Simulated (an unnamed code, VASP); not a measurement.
## One calculation of CuF2, two programs

```
Cu F
1.0
     4.85651    0.00000    0.00000
     0.00000    4.85651    0.00000
     0.00000    0.00000    3.19243
Cu F
2 4
Direct
  0.00000 0.00000 0.00000
  0.50000 0.50000 0.50000
  0.30400 0.30400 0.00000
  0.69600 0.69600 0.00000
  0.80400 0.19600 0.50000
  0.19600 0.80400 0.50000
```

The cell was built by a generator and needn't be a form met in nature.

Alike in both runs: task single point; functional LDA; k mesh 5 × 5 × 7; occupations fermi-dirac, width 0.0169 eV; collinear spin; Hubbard terms Cu d U = 2.26 eV.

```csv
,VASP,unnamed code
version,VASP 6.6.1,unnamed code
potentials or method,"VASP PAW LDA potentials, release 64 (Cu, F)",PAW plane waves
plane-wave cutoff (eV),520,420
valence electrons in the cell,50,66
```

```tsv
	VASP	unnamed code	unnamed code less VASP
pressure (GPa)	-16.5	-15.5	+1.01
largest component of the traceless stress (GPa)	3.27	3.08	-0.190
rms of the force components (eV/Å)	0.208	0.201	-0.0072
net moment per atom (μB)	0.33	0.33	0.000
size of the moment on the site where the two differ most (μB)	0.14	0.16	+0.012
```

Site moments also hang on the region over which each program counts them. The programs project onto different local orbitals, so the same U acts differently. Atom by atom the forces differ by 0.007 eV/Å (rms over components). The two sets of potentials don't hold the same shells in valence. The unnamed code warned: «filled_band_counts_differ_across_k_points».

The state reached can hang on the start; a lower one may exist.
